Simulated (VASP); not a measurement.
# LuBi in VASP: notebook, part 2 of 2

VASP 6.6.1. The steps go on from the part before.

### 4 Single point, PBEsol (atom 2 (Bi) moved 0.02 Å along y)

Input file INCAR:

```
SYSTEM = LuBi
ALGO = Normal ; EDIFF = 1E-6
ENCUT = 520 ; GGA = PS
ISIF = 2 ; ISMEAR = 0
LASPH = .TRUE. ; LCHARG = .FALSE.
LREAL = .FALSE. ; LWAVE = .FALSE.
NBANDS = 27 ; NELM = 80
PREC = Accurate ; SIGMA = 0.05
```

Input file KPOINTS:

```
k-points
0
G
  8 8 8
  0 0 0
```

Input file POSCAR:

```
LuBi
1.0
    0.0000000000      3.4366094238      3.4366094238
    3.4366094238      0.0000000000      3.4366094238
    3.4366094238      3.4366094238      0.0000000000
Lu Bi
1 1
Direct
    0.0000000000      0.0000000000      0.0000000000
    0.2529098448      0.2470901552      0.2529098448
```

Potentials or basis: VASP PAW PBE potentials, release 64 (Lu, Bi_d).

On the command line:

```
$ cat potpaw_PBE.64/Lu/POTCAR potpaw_PBE.64/Bi_d/POTCAR > POTCAR
$ mpirun -np 1 vasp_std > vasp.out
```

OUTCAR:

```text
SYSTEM = LuBi
   EDIFF = 1E-6
   ENCUT = 520
   GGA = PS
   ISIF = 2
   ISMEAR = 0
   LASPH = .TRUE.
   LREAL = .FALSE.
   NELM = 80
   PREC = Accurate

 ion  position               nearest neighbor table
   1  0.000  0.000  0.000-   2 2.96   2 2.96   2 2.99   2 2.99
   2  0.253  0.247  0.253-   1 2.96   1 2.96   1 2.99   1 2.99

  LATTYP: Found a face centered cubic cell.
 ALAT       =     6.8732188476

  Lattice vectors:

 A1 = (   0.0000000000,   3.4366094238,   3.4366094238)
 A2 = (   3.4366094238,   0.0000000000,   3.4366094238)
 A3 = (   3.4366094238,   3.4366094238,   0.0000000000)

Analysis of symmetry for initial positions (statically):
=====================================================================
 Subroutine PRICEL returns:
 Original cell was already a primitive cell.

 Routine SETGRP: Setting up the symmetry group for a
 face centered cubic supercell.

 Subroutine GETGRP returns: Found  4 space group operations
 (whereof  4 operations were pure point group operations)
 out of a pool of 48 trial point group operations.

The static configuration has the point symmetry C_2v.

Analysis of symmetry for dynamics (positions and initial velocities):
=====================================================================
 Subroutine PRICEL returns:
 Original cell was already a primitive cell.

 Routine SETGRP: Setting up the symmetry group for a
 face centered cubic supercell.

 Subroutine GETGRP returns: Found  4 space group operations
 (whereof  4 operations were pure point group operations)
 out of a pool of 48 trial point group operations.

The dynamic configuration has the point symmetry C_2v.

 Subroutine INISYM returns: Found  4 space group operations
 (whereof  4 operations are pure point group operations),
 and found     1 'primitive' translations

----------------------------------------------------------------------------------------

                                     Primitive cell
[... 107 lines left out ...]
   EFERMI_NEDOS =   21; number of points for ismear=-14 and -15
   IALGO  =     38    algorithm
   IMIX   =      4    mixing-type and parameters
     AMIX     =   0.40;   BMIX     =  1.00
     AMIX_MAG =   1.60;   BMIX_MAG =  1.00
  volume/ion in A,a.u.               =      40.59       273.90
  Fermi-wavevector in a.u.,A,eV,Ry     =   1.293068  2.443544 22.749275  1.672025
  Thomas-Fermi vector in A             =   2.424737
   LORBIT       =      0    0 simple, 1 ext, 2 COOP (PROOUT), +10 PAW based schemes
   GGA     = PS    functional components
   LHFCALC =     F    Hartree Fock is set to
   AEXX    =    0.0000 exact exchange contribution
   IVDW    =     0    specifies the selected vdW correction
   LEPSILON=     F    determine dielectric tensor
   LRPA    =     F    only Hartree local field effects (RPA)
 non-spin polarized calculation
 Gauss-broadening in eV      SIGMA  =   0.05
  energy-cutoff  :      520.00
  volume of cell :       81.17
 maximum number of plane-waves:      2208
   NGX = 19   NGY = 19   NGZ = 19

 number of electron      40.0000011 magnetization

 Free energy of the ion-electron system (eV)
  ---------------------------------------------------
  ext. energy  EPLUGINS =         0.00000000
  ---------------------------------------------------
  free energy    TOTEN  =        -9.66097331 eV

  energy without entropy =       -9.66097331  energy(sigma->0) =       -9.66097331

 E-fermi :   2.0201     XC(G=0):  -8.8355

 val. band max:        1.6244532262   @ k =   0.5000   0.0000   0.5000
 cond. band min:       3.0301856346   @ k =   0.5000   0.0000   0.5000
 fundamental gap:      1.4057324083
 Fermi energy:         2.0200524543

 k-point     1 :       0.0000    0.0000    0.0000
  band No.  band energies     occupation
      1     -54.4608      2.00000
      2     -25.1209      2.00000
      3     -25.1201      2.00000
      4     -25.1193      2.00000
      5     -19.0425      2.00000
      6     -19.0423      2.00000
[... 709 lines left out ...]
     26       6.5738      0.00000
     27       9.4664      0.00000

 [... further k-points ...]

------------------------ aborting loop because EDIFF is reached ----------------------------------------

  FORCE on cell =-STRESS in cart. coord.  units (eV):
  Direction    XX          YY          ZZ          XY          YZ          ZX
  --------------------------------------------------------------------------------------
  -------------------------------------------------------------------------------------
  Total       -0.0136279     -0.0183997     -0.0136279      0.0000000      0.0000000     -0.1725649
  in kB       -0.2689796     -0.3631622     -0.2689796      0.0000000      0.0000000     -3.4059825
  external PRESSURE =      -0.3003738 kB  Pullay stress =       0.0000000 kB

 VOLUME and BASIS-vectors are now :
 -----------------------------------------------------------------------------
  energy-cutoff  :      520.00
  volume of cell :       81.17
      direct lattice vectors                 reciprocal lattice vectors
     0.000000000  3.436609424  3.436609424    -0.145492239  0.145492239  0.145492239
     3.436609424  0.000000000  3.436609424     0.145492239 -0.145492239  0.145492239
     3.436609424  3.436609424  0.000000000     0.145492239  0.145492239 -0.145492239

 POSITION                                       TOTAL-FORCE (eV/Angst)
 -----------------------------------------------------------------------------------
      0.00000      0.00000      0.00000         0.000000      0.104547      0.000000
      1.71830      1.73830      1.71830         0.000000     -0.104547      0.000000
 -----------------------------------------------------------------------------------
    total drift:                               -0.000000      0.000686      0.000000

  FREE ENERGIE OF THE ION-ELECTRON SYSTEM (eV)
  ---------------------------------------------------
  free  energy   TOTEN  =        -9.6609733125 eV

  energy  without entropy=       -9.6609733125  energy(sigma->0) =       -9.66097331
```

stdout:

```text
POSCAR found type information on POSCAR LuBi
 POSCAR found :  2 types and       2 ions
 scaLAPACK will be used
 -----------------------------------------------------------------------------
|                                                                             |
|                                                                             |
|     You enforced a specific xc type in the INCAR file but a different       |
|     I HOPE YOU KNOW WHAT YOU ARE DOING!                                     |
|                                                                             |
 -----------------------------------------------------------------------------

 LDA part: xc-table for (Slater+PW92), standard interpolation
 POSCAR, INCAR and KPOINTS ok, starting setup
 FFT: planning ... GRIDC
 FFT: planning ... GRID_SOFT
 FFT: planning ... GRID
 WAVECAR not read
 entering main loop
```

Wall time 2.6 min (1 thread of Intel Xeon Platinum 8259CL at 2.50GHz (Skylake/Cascade Lake), shared host); peak memory 0.36 GiB.

Results:

* Free energy: -9.6610 eV
* Pressure: 0.0 GPa
* Largest force: 0.105 eV/Å
* Band gap on the k mesh: 1.41 eV

Forces on the atoms (eV/Å):
```
Lu   0.000  0.105  0.000
Bi   0.000 -0.105  0.000
```

Levels at points of the mesh, in eV from the valence-band top:
```
           k point  band 17  band 18  band 19  band 20  band 21  band 22  band 23  band 24
(0.00, 0.00, 0.00)    -4.68    -0.41    -0.40    -0.38     1.81     3.06     3.06     6.68
(0.50, 0.00, 0.00)    -4.69    -2.24    -0.19    -0.18     2.60     3.24     3.28     4.28
(0.00, 0.50, 0.00)    -4.69    -2.22    -0.22    -0.21     2.62     3.25     3.28     4.27
(0.50, 0.50, 0.00)    -4.69    -2.36    -0.01    -0.01     1.41     2.35     3.54     3.78
(0.50, 0.00, 0.50)    -4.69    -2.36    -0.03     0.00     1.41     2.35     3.54     3.77
```

Caveat: the cell differs from its parent crystal (atom 2 (Bi) moved 0.02 Å along y); the PAW data sets were made with another functional, which shifts forces and pressure a little; spin-orbit coupling is left out, which moves the levels of the heavy elements.

### 5 Overview

| cell | gap on the mesh (eV) | pressure (GPa) |
| --- | --- | --- |
| a = 4.924 Å, angles 60.0°, 2 atoms, atomic positions A | 1.46 | -1.4 |
| a = 4.812, b = 4.812, c = 4.860 Å, angles 59.7, 59.7, 60.7°, 2 atoms, atomic positions A | 1.34 | 0.8 |
| a = 4.860 Å, angles 60.0°, 2 atoms, atomic positions B | 1.41 | 0.0 |

Alike in all rows: task single point; level PBEsol; potentials or basis VASP PAW PBE potentials, release 64 (Lu, Bi_d); no spin polarisation; k mesh 8 × 8 × 8; cutoff (eV) 520; smearing gaussian 0.05 eV.

Caveats: the PAW data sets were made with another functional, which shifts forces and pressure a little; spin-orbit coupling is left out, which moves the levels of the heavy elements.

Total energies depend on the potentials used, so only differences within one code and one set of settings carry meaning.
